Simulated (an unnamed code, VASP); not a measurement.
# Ta (Ta(221) slab): VASP beside the unnamed code, part 2 of 2

Wanted: the spread between two codes on one cell, functional and k mesh. The cell is taken from a series of runs on this material, whose earlier steps may have relaxed, scaled, displaced or heated it; both programs get it as it stands.

VASP 6.6.1 and the unnamed code.

So far: The starting structure; the unnamed code: single point, PBE.

## 3. VASP: single point, PBE

Level of this step: PBE; plane waves and PAW (Ta_pv) (VASP).

The same cell, functional, mesh and smearing now go to VASP, with its own data sets.

Lines of VASP's logs that name or quote its potential files are left out.

Contents of INCAR:

```
SYSTEM = Ta
PREC = Accurate
ENCUT = 400
EDIFF = 1E-06
NELM = 120
ISMEAR = -1
SIGMA = 0.1
LREAL = .FALSE.
ALGO = Normal
GGA = PE
NBANDS = 163
LASPH = .TRUE.
LORBIT = 11
LWAVE = .FALSE.
LCHARG = .FALSE.
ISIF = 2
GGA_COMPAT = .FALSE.
KPAR = 4
```

Contents of POSCAR:

```
Ta
1.0
    7.4237500000      0.0000000000      0.0000000000
    5.9390000000      4.4542500000      0.0000000000
    0.0000000000      0.0000000000     27.7266700000
Ta
24
Direct
    0.1620500000      0.1620500000      0.2819500000
    0.5502300000      0.5502300000      0.2955500000
    0.9479300000      0.9479300000      0.3122100000
    0.3367400000      0.3367400000      0.3324500000
    0.7222600000      0.7222600000      0.3465900000
    0.1108800000      0.1108800000      0.3728400000
    0.5002000000      0.5002000000      0.3916100000
    0.8878400000      0.8878400000      0.4098500000
    0.2774800000      0.2774800000      0.4294300000
    0.6681800000      0.6681800000      0.4500600000
    0.0549850000      0.0549850000      0.4705400000
    0.4430200000      0.4430200000      0.4893800000
    0.8347600000      0.8347600000      0.5106200000
    0.2227950000      0.2227950000      0.5294600000
    0.6096000000      0.6096000000      0.5499400000
    0.0003000000      0.0003000000      0.5705700000
    0.3899400000      0.3899400000      0.5901500000
    0.7775800000      0.7775800000      0.6083900000
    0.1669000000      0.1669000000      0.6271600000
    0.5555200000      0.5555200000      0.6534100000
    0.9410400000      0.9410400000      0.6675500000
    0.3298500000      0.3298500000      0.6877900000
    0.7275500000      0.7275500000      0.7044500000
    0.1157300000      0.1157300000      0.7180500000
```

Contents of KPOINTS:

```
Automatic mesh
0
Gamma
10 10 1
0 0 0
```

Potentials, in the order of the species: Ta_pv (PBE family, release 64).

Started as:

```
> mpirun -np 4 vasp_std
```

Numbers of over 12 decimals in the logs are rounded to 6 here.

Log:

```text
[banner, memory and clock lines left out]
running    4 mpi-ranks, on    1 nodes
 distrk:  each k-point on    1 cores,    4 groups
 distr:  one band on    1 cores,    1 groups

 POSCAR found type information on POSCAR Ta
 POSCAR found :  1 types and      24 ions
|                                                                             |
|               ----> ADVICE to this user running VASP <----                  |
|                                                                             |
|     You have a (more or less) 'large supercell' and for larger cells it     |
|     might be more efficient to use real-space projection operators.         |
|     Therefore, try LREAL= Auto in the INCAR file.                           |
|     Mind: For very accurate calculation, you might also keep the            |
|     reciprocal projection scheme (i.e. LREAL=.FALSE.).                      |
|                                                                             |

 LDA part: xc-table for (Slater+PW92), standard interpolation
 POSCAR, INCAR and KPOINTS ok, starting setup
 FFT: planning ... GRIDC
 FFT: planning ... GRID_SOFT
 FFT: planning ... GRID
 WAVECAR not read
 entering main loop
       N       E                     dE             d eps       ncg     rms          rms(c)
DAV:   1     0.226070504193E+04    0.22607E+04   -0.13390E+05 12714   0.123E+03
DAV:   2    -0.173538229767E+03   -0.24342E+04   -0.23730E+04 11487   0.386E+02
DAV:   3    -0.288989997661E+03   -0.11545E+03   -0.10936E+03 12988   0.719E+01
DAV:   4    -0.294520740060E+03   -0.55307E+01   -0.54327E+01 13180   0.136E+01
DAV:   5    -0.294757395322E+03   -0.23666E+00   -0.23541E+00 13668   0.242E+00    0.639E+01
DAV:   6    -0.367636130360E+03   -0.72879E+02   -0.27349E+02 14945   0.655E+01    0.452E+01
DAV:   7    -0.345228446635E+03    0.22408E+02   -0.84077E+02 15210   0.548E+01    0.415E+01
DAV:   8    -0.291459891158E+03    0.53769E+02   -0.27025E+02 13500   0.280E+01    0.187E+01
DAV:   9    -0.276823194461E+03    0.14637E+02   -0.55337E+01 13396   0.151E+01    0.105E+01
DAV:  10    -0.274960216526E+03    0.18630E+01   -0.78457E+00 12956   0.754E+00    0.723E+00
DAV:  11    -0.274416557696E+03    0.54366E+00   -0.12999E+00 13452   0.322E+00    0.627E+00
DAV:  12    -0.273940764277E+03    0.47579E+00   -0.33478E-01 12428   0.169E+00    0.489E+00
DAV:  13    -0.273183331372E+03    0.75743E+00   -0.11386E+00 12756   0.364E+00    0.198E+00
DAV:  14    -0.273101997324E+03    0.81334E-01   -0.31538E-01 12756   0.184E+00    0.888E-01
[...]
DAV:  27    -0.273104539080E+03   -0.53480E-04   -0.38604E-06  9100   0.450E-03    0.337E-03
DAV:  28    -0.273104601745E+03   -0.62665E-04   -0.24703E-06  8260   0.413E-03    0.162E-03
DAV:  29    -0.273104660137E+03   -0.58392E-04   -0.25102E-06  8332   0.276E-03    0.174E-03
DAV:  30    -0.273104694613E+03   -0.34476E-04   -0.15161E-06  7868   0.159E-03    0.136E-03
DAV:  31    -0.273104706428E+03   -0.11816E-04   -0.51424E-07  7580   0.166E-03    0.432E-04
DAV:  32    -0.273104711483E+03   -0.50550E-05   -0.27260E-07  7196   0.907E-04    0.303E-04
DAV:  33    -0.273104713082E+03   -0.15992E-05   -0.10055E-07  6572   0.467E-04    0.172E-04
DAV:  34    -0.273104713612E+03   -0.52955E-06   -0.54796E-08  6276   0.321E-04
   1 F= -.27310471E+03 E0= -.27258052E+03  d E =-.104838E+01
```

Hardware: 4 MPI ranks of AMD EPYC 7R43 (Zen 3), shared host.

OUTCAR, selected parts (step 3):

```text
ion  position               nearest neighbor table
   1  0.162  0.162  0.282-   6 2.62   4 2.83   2 2.85   2 2.85   5 3.07   5 3.07   3 3.13
   2  0.550  0.550  0.296-   7 2.76   3 2.79   3 2.79   5 2.81   1 2.85   1 2.85   4 3.18   6 3.29
                             6 3.29
   3  0.948  0.948  0.312-   2 2.79   2 2.79   8 2.84   6 2.85   4 2.88   4 2.88   1 3.13   7 3.30
                             7 3.30   5 3.32
   4  0.337  0.337  0.332-   9 2.82   7 2.83   1 2.83   5 2.87   5 2.87   3 2.88   3 2.88   2 3.18
                             8 3.26   8 3.26   6 3.37
   5  0.722  0.722  0.347-   2 2.81   4 2.87   4 2.87   6 2.92   6 2.92   8 2.92  10 2.97   1 3.07
                             1 3.07   3 3.32   7 3.37   9 3.38   9 3.38
   6  0.111  0.111  0.373-   1 2.62  11 2.82   9 2.82   3 2.85   7 2.87   7 2.87   5 2.92   5 2.92
                            10 3.28  10 3.28   2 3.29   2 3.29   8 3.30   4 3.37
   7  0.500  0.500  0.392-   2 2.76   4 2.83  12 2.83   6 2.87   6 2.87  10 2.87   8 2.88   8 2.88
                            11 3.30  11 3.30   3 3.30   3 3.30   9 3.31   5 3.37
   8  0.888  0.888  0.410-   3 2.84   9 2.87   9 2.87   7 2.88   7 2.88  13 2.89  11 2.89   5 2.92
                             4 3.26   4 3.26  10 3.29   6 3.30  12 3.31  12 3.31
   9  0.277  0.277  0.429-   4 2.82   6 2.82  12 2.86  10 2.87  10 2.87   8 2.87   8 2.87  14 2.88
                             7 3.31  11 3.33  13 3.35  13 3.35   5 3.38   5 3.38
  10  0.668  0.668  0.450-   9 2.87   9 2.87   7 2.87  13 2.89  15 2.89  11 2.89  11 2.89   5 2.97
                             6 3.28   6 3.28   8 3.29  14 3.31  14 3.31  12 3.35
  11  0.055  0.055  0.471-   6 2.82  14 2.87  12 2.88  12 2.88  16 2.88   8 2.89  10 2.89  10 2.89
                            13 3.30   7 3.30   7 3.30  15 3.31  15 3.31   9 3.33
  12  0.443  0.443  0.489-   7 2.83  13 2.86  13 2.86   9 2.86  11 2.88  11 2.88  15 2.89  17 2.89
                            14 3.30   8 3.31   8 3.31  16 3.35  16 3.35  10 3.35
  13  0.835  0.835  0.511-  18 2.83  12 2.86  12 2.86  16 2.86  14 2.88  14 2.88  10 2.89   8 2.89
                            11 3.30  17 3.31  17 3.31   9 3.35   9 3.35  15 3.35
  14  0.223  0.223  0.529-  19 2.82  11 2.87  13 2.88  13 2.88   9 2.88  17 2.89  15 2.89  15 2.89
                            12 3.30  18 3.30  18 3.30  10 3.31  10 3.31  16 3.33
  15  0.610  0.610  0.550-  16 2.87  16 2.87  18 2.87  12 2.89  10 2.89  14 2.89  14 2.89  20 2.97
                            19 3.28  19 3.28  17 3.29  11 3.31  11 3.31  13 3.35
  16  0.000  0.000  0.571-  21 2.82  19 2.82  13 2.86  15 2.87  15 2.87  17 2.87  17 2.87  11 2.88
                            18 3.31  14 3.33  12 3.35  12 3.35  20 3.38  20 3.38
  17  0.390  0.390  0.590-  22 2.84  16 2.87  16 2.87  18 2.88  18 2.88  12 2.89  14 2.89  20 2.92
                            21 3.26  21 3.26  15 3.29  19 3.30  13 3.31  13 3.31
  18  0.778  0.778  0.608-  23 2.76  21 2.83  13 2.83  19 2.87  19 2.87  15 2.87  17 2.88  17 2.88
                            14 3.30  14 3.30  22 3.30  22 3.30  16 3.31  20 3.37
  19  0.167  0.167  0.627-  24 2.62  14 2.82  16 2.82  22 2.85  18 2.87  18 2.87  20 2.92  20 2.92
                            15 3.28  15 3.28  23 3.29  23 3.29  17 3.30  21 3.37
  20  0.556  0.556  0.653-  23 2.81  21 2.87  21 2.87  19 2.92  19 2.92  17 2.92  15 2.97  24 3.07
                            24 3.07  22 3.32  18 3.37  16 3.38  16 3.38
  21  0.941  0.941  0.668-  16 2.82  18 2.83  24 2.83  20 2.87  20 2.87  22 2.88  22 2.88  23 3.18
                            17 3.26  17 3.26  19 3.37
  22  0.330  0.330  0.688-  23 2.79  23 2.79  17 2.84  19 2.85  21 2.88  21 2.88  24 3.13  18 3.30
                            18 3.30  20 3.32
  23  0.728  0.728  0.704-  18 2.76  22 2.79  22 2.79  20 2.81  24 2.85  24 2.85  21 3.18  19 3.29
                            19 3.29
  24  0.116  0.116  0.718-  19 2.62  21 2.83  23 2.85  23 2.85  20 3.07  20 3.07  22 3.13

  LATTYP: Found a base centered orthorhombic cell.
 ALAT       =     4.6951917559
 B/A-ratio  =     3.0000000000
 C/A-ratio  =     5.9053328259

 Subroutine GETGRP returns: Found  4 space group operations
 (whereof  2 operations were pure point group operations)

The static configuration has the point symmetry C_1h.
 The point group associated with its full space group is C_2h.

 Found     31 irreducible k-points:

   k-points           NKPTS =     31   k-points in BZ     NKDIM =     31   number of bands    NBANDS=    163

   dimension x,y,z NGX =    48 NGY =   48 NGZ =  192
   dimension x,y,z NGXF=    96 NGYF=   96 NGZF=  384

   ENCUT  =  400.0 eV  29.40 Ry    5.42 a.u.  12.11 12.11 45.22*2*pi/ulx,y,z

   NELECT =     264.0000    total number of electrons

 k-points in reciprocal lattice and weights: Automatic mesh
   0.00000000  0.00000000  0.00000000       0.010
   0.10000000 -0.00000000  0.00000000       0.040
   0.20000000 -0.00000000  0.00000000       0.040
   0.30000000 -0.00000000  0.00000000       0.040
   0.40000000 -0.00000000  0.00000000       0.040
   0.50000000 -0.00000000  0.00000000       0.020
   0.10000000  0.10000000  0.00000000       0.020
   0.20000000  0.10000000  0.00000000       0.040
   0.30000000  0.10000000  0.00000000       0.040
[...]
-0.40000000  0.40000000  0.00000000       0.020
   0.50000000  0.50000000  0.00000000       0.010

 average (electrostatic) potential at core
       1 -42.0453       2 -41.6992       3 -41.8207       4 -41.6010       5 -41.7469
       6 -41.3008       7 -41.3269       8 -41.5033       9 -41.3352      10 -41.4908
      11 -41.4316      12 -41.3836      13 -41.3836      14 -41.4316      15 -41.4908
      16 -41.3352      17 -41.5033      18 -41.3269      19 -41.3008      20 -41.7469
      21 -41.6010      22 -41.8207      23 -41.6992      24 -42.0453

 E-fermi :   0.5802

 k-point     1 :       0.0000    0.0000    0.0000
  band No.  band energies     occupation
    ...
    128       0.2775      1.90759
    129       0.3205      1.86141
    130       0.3877      1.74547
    131       0.4521      1.56544
    132       0.5311      1.24096
    133       0.7519      0.30454
    134       0.7635      0.27575
    135       0.8314      0.15015
    136       0.9127      0.06946
    137       1.0788      0.01358
    ...

 k-point     2 :       0.1000   -0.0000    0.0000
  band No.  band energies     occupation
    ...
    129       0.3331      1.84429
    130       0.4061      1.70182
    131       0.4657      1.51747
    132       0.5302      1.24526
    133       0.6727      0.56804
    134       0.7165      0.40762
    135       0.7845      0.22954
    136       0.9317      0.05780
    137       0.9673      0.04085
    138       1.0303      0.02197
    ...

 k-point     3 :       0.2000   -0.0000    0.0000
  band No.  band energies     occupation
    ...
    130       0.4259      1.64786
    131       0.4434      1.59431
    132       0.5471      1.16428
    133       0.5921      0.94093
    134       0.6343      0.73631
    135       0.7302      0.36502
    136       0.8333      0.14742
    137       0.8816      0.09359
    138       0.9021      0.07696
    139       0.9927      0.03182
    ...

  Total       -7.3841852     -7.6035397     -0.1628552      0.0822579     -0.0073016     -0.0219059
  in kB      -12.9037971    -13.2871170     -0.2845880      0.1437450     -0.0127596     -0.0382803
  external PRESSURE =      -8.8251673 kB  Pullay stress =       0.0000000 kB

  energy-cutoff  :      400.00
  volume of cell :      916.84
      direct lattice vectors                 reciprocal lattice vectors
     7.423750000  0.000000000  0.000000000     0.134702812 -0.179603749  0.000000000
     5.939000000  4.454250000  0.000000000     0.000000000  0.224504687  0.000000000
     0.000000000  0.000000000 27.726670000     0.000000000  0.000000000  0.036066358

 POSITION                                       TOTAL-FORCE (eV/Angst)
 -----------------------------------------------------------------------------------
      2.16543      0.72181      7.81753        -0.003007     -0.001002      0.005617
      7.35259      2.45086      8.19462         0.000892      0.000297     -0.000540
     12.66695      4.22232      8.65654         0.015065      0.005022      0.008142
      4.49977      1.49992      9.21773         0.008865      0.002955     -0.004030
      9.65138      3.21713      9.60979        -0.021120     -0.007040     -0.006360
      1.48166      0.49389     10.33761        -0.007258     -0.002419     -0.003320
      6.68405      2.22802     10.85804        -0.001601     -0.000534     -0.031597
     11.86398      3.95466     11.36378         0.010109      0.003370     -0.017369
      3.70790      1.23597     11.90666        -0.020960     -0.006987      0.012987
      8.92872      2.97624     12.47867         0.014725      0.004908      0.018546
      0.73475      0.24492     13.04651         0.017882      0.005961      0.010492
      5.91997      1.97332     13.56888         0.005195      0.001732      0.005900
     11.15469      3.71823     14.15779        -0.005195     -0.001732     -0.005900
      2.97715      0.99238     14.68016        -0.017882     -0.005961     -0.010492
      8.14593      2.71531     15.24800        -0.014725     -0.004908     -0.018546
      0.00401      0.00134     15.82001         0.020960      0.006987     -0.012987
      5.21067      1.73689     16.36289        -0.010109     -0.003370      0.017369
     10.39061      3.46354     16.86863         0.001601      0.000534      0.031597
      2.23024      0.74341     17.38906         0.007258      0.002419      0.003320
      7.42327      2.47442     18.11688         0.021120      0.007040      0.006360
     12.57488      4.19163     18.50894        -0.008865     -0.002955      0.004030
      4.40770      1.46923     19.07013        -0.015065     -0.005022     -0.008142
      9.72207      3.24069     19.53205        -0.000892     -0.000297      0.000540
      1.54647      0.51549     19.90914         0.003007      0.001002     -0.005617
 -----------------------------------------------------------------------------------
    total drift:                                0.000056      0.000019      0.000012

  FREE ENERGIE OF THE ION-ELECTRON SYSTEM (eV)
  ---------------------------------------------------
  free  energy   TOTEN  =      -273.1047136119 eV

  energy  without entropy=     -272.0563288855  energy(sigma->0) =     -272.58052125

 total charge
# of ion       s       p       d       tot
------------------------------------------
    1        0.406   6.037   2.429   8.872
    2        0.395   6.087   2.445   8.927
    3        0.379   6.099   2.387   8.866
    4        0.384   6.128   2.392   8.904
    5        0.365   6.160   2.304   8.829
    6        0.377   6.179   2.435   8.991
    7        0.372   6.170   2.419   8.961
    8        0.368   6.177   2.347   8.892
    9        0.371   6.161   2.410   8.943
   10        0.367   6.171   2.343   8.881
   11        0.367   6.173   2.361   8.901
   12        0.368   6.169   2.377   8.914
   13        0.368   6.169   2.377   8.914
   14        0.367   6.173   2.361   8.901
   15        0.367   6.171   2.343   8.881
   16        0.371   6.161   2.410   8.943
   17        0.368   6.177   2.347   8.892
   18        0.372   6.170   2.419   8.961
   19        0.377   6.179   2.435   8.991
   20        0.365   6.160   2.304   8.829
   21        0.384   6.128   2.392   8.904
   22        0.379   6.099   2.387   8.866
   23        0.395   6.087   2.445   8.927
   24        0.406   6.037   2.429   8.872
--------------------------------------------------
tot          9.040 147.423  57.299 213.763

[... 3 further parts left out ...]
```

## 4. Comparison

Known differences besides the potentials themselves: the data sets hold 312 valence electrons in the unnamed code (on its default PAW (the set named soft_2) files) and 264 in VASP; the cutoff is 420 eV in the unnamed code and 400 eV in VASP. Total energies have different zeros and are not compared.

The largest component of a force difference here is 7 meV/Å. Where the cell holds vacuum, a pressure given here is an average over it and none of the material.

## 5. Outcome

```json
{
 "r.m.s. force difference (single point, PBE)": "2.7 meV/Å"
}
```

In words: The r.m.s. force difference is 2.7 meV/Å (single point, PBE), within the 12 meV/Å picked in this series as the mark of a large difference. The data sets hold unlike numbers of valence electrons (312 in the unnamed code and 264 in VASP), so part of the differences may come from the potentials. How closely two codes agree says nothing of how well the functional describes the real material.

[Lines on the potential files, build, host, timing and source positions are cut from VASP's logs without a mark.]

[Logs are printed without paths, hosts, clocks, repeated set-up lines and the standing remarks that a program may print on its own settings, such as how far it seeks lower states.]

[Hosts, paths, dates, database ids (printed as entryN), source tags and the programs' standing remarks are cut or masked in the printed files.]

[VASP runs that did not converge can be left out without a line of their own.]
